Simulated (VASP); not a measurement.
Computed with PBEsol GGA, VASP's PBE PAW potentials (set 64) (plane waves; VASP).

The input files of a VASP run:

**POSCAR**
```
K2NiO2
1
   -1.9618350000     1.9618350000     6.3698650000
    1.9618350000    -1.9618350000     6.3698650000
    1.9618350000     1.9618350000    -6.3698650000
K Ni O
2 1 2
Direct
  0.6544100000   0.6544100000   0.0000000000
  0.3455900000   0.3455900000   0.0000000000
  0.0000000000   0.0000000000   0.0000000000
  0.1327100000   0.1327100000   0.0000000000
  0.8672900000   0.8672900000   0.0000000000
```

INCAR:
```
# general
SYSTEM  = K2NiO2
PREC    = Accurate
ENCUT   = 400
LREAL   = F
LASPH   = T

# electronic loop
EDIFF   = 1E-6
NELM    = 100
ALGO    = Normal
LMAXMIX = 4

# smearing
ISMEAR  = -1
SIGMA   = 0.05

# functional
GGA     = PS

# spin
ISPIN   = 2

# ions
ISIF    = 2

# output
LWAVE   = F
LCHARG  = F
LORBIT  = 11
```

### KPOINTS
```
kpoints
0
gamma
6 6 6
0 0 0
```

POTCAR, in this order: K_sv Ni O (PBE.64 set). Program: vasp_std. The INCAR's line for the spin-polarised start is left out here.

The resulting files:

OSZICAR:
```
       N       E                     dE             d eps       ncg     rms          rms(c)
DAV:   1     0.326215983783E+03    0.32622E+03   -0.16672E+04  3000   0.130E+03
DAV:   2     0.813003781394E+01   -0.31809E+03   -0.30829E+03  3384   0.378E+02
DAV:   3    -0.302911521615E+02   -0.38421E+02   -0.37893E+02  4496   0.131E+02
DAV:   4    -0.321716456207E+02   -0.18805E+01   -0.18773E+01  4347   0.230E+01
DAV:   5    -0.322328828044E+02   -0.61237E-01   -0.61221E-01  4728   0.405E+00    0.258E+01
DAV:   6    -0.345269795595E+02   -0.22941E+01   -0.12974E+02  3971   0.119E+02    0.404E+01
DAV:   7    -0.244321844875E+02    0.10095E+02   -0.26419E+01  3782   0.722E+01    0.858E+00
DAV:   8    -0.246299408652E+02   -0.19776E+00   -0.57155E+00  4395   0.243E+01    0.619E+00
DAV:   9    -0.245395395683E+02    0.90401E-01   -0.68289E-01  4549   0.995E+00    0.253E+00
DAV:  10    -0.245359476611E+02    0.35919E-02   -0.11310E-01  4571   0.318E+00    0.103E+00
DAV:  11    -0.245331276730E+02    0.28200E-02   -0.29113E-02  4573   0.235E+00    0.336E-01
DAV:  12    -0.245343861493E+02   -0.12585E-02   -0.43416E-03  3235   0.494E-01    0.147E-01
DAV:  13    -0.245346368543E+02   -0.25071E-03   -0.66451E-04  4236   0.319E-01    0.775E-02
DAV:  14    -0.245348044022E+02   -0.16755E-03   -0.18072E-04  3218   0.105E-01    0.302E-02
DAV:  15    -0.245348515434E+02   -0.47141E-04   -0.32558E-05  3771   0.374E-02    0.149E-02
DAV:  16    -0.245348607977E+02   -0.92543E-05   -0.91232E-06  3372   0.282E-02    0.616E-03
DAV:  17    -0.245348615746E+02   -0.77688E-06   -0.10191E-06  2898   0.888E-03
   1 F= -.24534862E+02 E0= -.24534816E+02  d E =-.919855E-04  mag=     2.0000
```

OUTCAR:
```
------------------------ aborting loop because EDIFF is reached ----------------------------------------
  FORCE on cell =-STRESS in cart. coord.  units (eV):
  Direction    XX          YY          ZZ          XY          YZ          ZX
  --------------------------------------------------------------------------------------
  Total       -1.5063559     -1.5063559     -2.0489898      0.0000000     -0.0000000      0.0000000
  in kB      -24.6106446    -24.6106446    -33.4761273      0.0000000     -0.0000000      0.0000000
  external PRESSURE =     -27.5658055 kB  Pullay stress =       0.0000000 kB
  volume of cell :       98.07
      direct lattice vectors                 reciprocal lattice vectors
    -1.961835000  1.961835000  6.369865000     0.000000000  0.254863431  0.078494599
     1.961835000 -1.961835000  6.369865000     0.254863431  0.000000000  0.078494599
     1.961835000  1.961835000 -6.369865000     0.254863431  0.254863431  0.000000000
 POSITION                                       TOTAL-FORCE (eV/Angst)
 -----------------------------------------------------------------------------------
      0.00000      0.00000      8.33701         0.000000      0.000000     -0.067182
      0.00000      0.00000      4.40272        -0.000000     -0.000000      0.067182
      0.00000      0.00000      0.00000        -0.000000     -0.000000     -0.000000
      0.00000      0.00000      1.69069         0.000000      0.000000     -0.128264
      0.00000      0.00000     11.04904        -0.000000     -0.000000      0.128264
 -----------------------------------------------------------------------------------
    total drift:                                0.000000     -0.000000      0.000000
  FREE ENERGIE OF THE ION-ELECTRON SYSTEM (eV)
  ---------------------------------------------------
  free  energy   TOTEN  =       -24.5348615746 eV

  energy  without entropy=      -24.5347695891  energy(sigma->0) =      -24.53481558

 total charge

# of ion       s       p       d       tot
------------------------------------------
    1        1.959   5.569   0.037   7.566
    2        1.959   5.569   0.037   7.566
    3        0.631   0.618   8.226   9.475
    4        1.589   3.381   0.000   4.970
    5        1.589   3.381   0.000   4.970
--------------------------------------------------
tot          7.729  18.518   8.300  34.547

 magnetization (x)

# of ion       s       p       d       tot
------------------------------------------
    1        0.000   0.002   0.001   0.003
    2        0.000   0.002   0.001   0.003
    3       -0.006  -0.013   1.227   1.208
    4        0.004   0.322   0.000   0.326
    5        0.004   0.322   0.000   0.326
--------------------------------------------------
tot          0.002   0.634   1.230   1.865
```
(Selected blocks of OUTCAR.)

At this cut-off the stress carries a Pulay error, which pulls relaxed volumes low.  The run has a spin-polarised start. Other spin orders were not tried in this run.

The structure comes from a computed database's K2NiO2 entry; how it stands against other phases isn't given here. The cell was not relaxed at this level. The run is one of a series of settings (KPOINTS 6×6×6 Γ-centred mesh against the base run), some of them coarse on purpose.
